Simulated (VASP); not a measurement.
Method: PBE GGA, VASP's PBE PAW potentials (set 64) (plane waves; VASP).

The input files of a VASP run:

**INCAR**
```
ALGO=Normal
EDIFF=1E-6
ENCUT=400
GGA=PE
ISIF=2
ISMEAR=0
LASPH=T
LCHARG=F
LMAXMIX=4
LREAL=F
LWAVE=F
NELM=100
PREC=Accurate
SIGMA=0.01
SYSTEM=KZnF3
```

**KPOINTS**
```
Automatic mesh
0
Gamma
 4 4 4
0 0 0
```

### POSCAR
```
KZnF3
1
    4.0474200000     0.0000000000     0.0000000000
    0.0000000000     4.0474200000     0.0000000000
    0.0000000000     0.0000000000     4.0474200000
K Zn F
1 1 3
Direct
 -0.0105810000   0.0176820000  -0.0224880000
  0.5005220000   0.4794250000   0.5231750000
  0.0101170000   0.5117630000   0.4891570000
  0.4857200000  -0.0020780000   0.4945660000
  0.5142210000   0.4932090000   0.0155900000
```

POTCAR, in this order: K_sv Zn F (PBE.64 set). Program: vasp_std.

At this cut-off the stress carries a Pulay error, which pulls relaxed volumes low.

Question: Estimate the energy per atom (σ→0), pressure, largest force.

Answer: 
The energy per atom (σ→0) is -4.044 eV/atom. The pressure comes out as -2.88 GPa and the largest force comes out as 0.877 eV/Å.

**OSZICAR**
```
...
DAV:  10    -0.202204034487E+02    0.56098E-02   -0.10455E-01  2699   0.899E+00    0.317E-01
DAV:  11    -0.202200643202E+02    0.33913E-03   -0.18192E-02  2701   0.182E+00    0.915E-02
DAV:  12    -0.202202224957E+02   -0.15818E-03   -0.79160E-04  1967   0.315E-01    0.994E-02
DAV:  13    -0.202201594536E+02    0.63042E-04   -0.36938E-04  2172   0.734E-01    0.669E-02
DAV:  14    -0.202201272538E+02    0.32200E-04   -0.23261E-04  2622   0.312E-01    0.283E-02
DAV:  15    -0.202201234649E+02    0.37889E-05   -0.73857E-05  2166   0.866E-02    0.644E-03
DAV:  16    -0.202201232489E+02    0.21606E-06   -0.30301E-06  1925   0.178E-02
   1 F= -.20220123E+02 E0= -.20220123E+02  d E =-.910174E-30
```

The structure comes from a computed database's KZnF3 entry; how it stands against other phases isn't given here. The cell was not relaxed at this level, atoms are displaced from their ideal sites.
